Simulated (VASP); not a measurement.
Data:

```yaml
crystal:
  lattice:
    - [1.65925, -2.87391, 0.00000]
    - [1.65925, 2.87391, 0.00000]
    - [0.00000, 0.00000, 13.48769]
  atoms:
    - { symbol: Mo, position: [0.33333, 0.66667, 0.25000] }
    - { symbol: Mo, position: [0.66667, 0.33333, 0.75000] }
    - { symbol: Se, position: [0.33333, 0.66667, 0.87274] }
    - { symbol: Se, position: [0.66667, 0.33333, 0.37274] }
    - { symbol: Se, position: [0.66667, 0.33333, 0.12726] }
    - { symbol: Se, position: [0.33333, 0.66667, 0.62726] }
```

Computed with r2SCAN meta-GGA, VASP's PBE PAW potentials (set 64) (plane waves; VASP). Numerical set-up: 400 eV cut-off, 9×9×2 Γ-centred mesh, tetrahedra with Blöchl corrections, potentials Mo_sv Se.

The cores are frozen, which limits the accuracy of field gradients.

Q: Give the principal components of the electric field gradient (V/Å²) and the asymmetry η at each nucleus.

A: 
| atom | Vxx | Vyy | Vzz | η |
|---|---|---|---|---|
| Mo1 | 38.0 | 38.0 | -76.1 | 0.00 |
| Mo2 | 38.0 | 38.0 | -76.1 | 0.00 |
| Se3 | 52.6 | 52.6 | -105.2 | 0.00 |
| Se4 | 52.6 | 52.6 | -105.2 | 0.00 |
| Se5 | 52.6 | 52.6 | -105.2 | 0.00 |
| Se6 | 52.6 | 52.6 | -105.2 | 0.00 |

The compound is MoSe2 in the 2H layered structure. It was relaxed first, which changed the volume by +6 %.
